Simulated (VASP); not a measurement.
Input:

```xyz
4
Lattice="2.0538 1.1858 6.7634 -2.0538 1.1858 6.7634 0.0000 -2.3716 6.7634" Properties=species:S:1:pos:R:3 pbc="T T T"
Zn     0.0000     0.0000    10.1717
Hg     0.0000     0.0000    20.2310
Se     0.0000     0.0000    17.6288
Se     0.0000     0.0000     7.7668
```

Method: LDA (Ceperley-Alder, Perdew-Zunger), VASP's LDA PAW potentials (set 64) (plane waves; VASP). Settings: 400 eV cut-off, 10×10×10 Γ-centred mesh, tetrahedra with Blöchl corrections, potentials Zn Hg Se.

Unless said otherwise, spin-orbit coupling is left out, though it shifts the bands of the heavy elements here.

**Question.** Tabulate the total density of states (states/eV per cell) against energy (eV; zero at the valence-band maximum or, without a gap, the Fermi level).

**Answer.** 
```
E (eV) | DOS (states/eV)
    -9.97 |  0.00
    -9.42 |  0.00
    -8.87 |  0.00
    -8.31 |  0.00
    -7.76 |  0.00
    -7.21 | ############################## 28.4
    -6.66 | ######## 7.85
    -6.00 |  0.00
    -5.45 | ### 2.81
    -4.89 | ## 2.01
    -4.34 | # 1.05
    -3.79 | # 0.59
    -3.24 | ### 2.54
    -2.69 | ### 3.16
    -2.13 | ### 3.24
    -1.58 | ### 3.16
    -1.03 | ## 2.33
    -0.48 | # 1.26
     0.18 |  0.00
     0.74 |  0.04
     1.29 |  0.17
     1.84 | # 1.00
     2.39 | ## 2.06
     2.94 | ### 2.50
     3.50 | ## 1.73
```
Within 2 eV below the Fermi level the largest weight inside VASP's projection spheres is Se p.

The structure comes from a computed database's ZnHgSe2 entry (R3m); how it stands against other phases isn't given here. It was relaxed first, which changed the volume by -9 %.
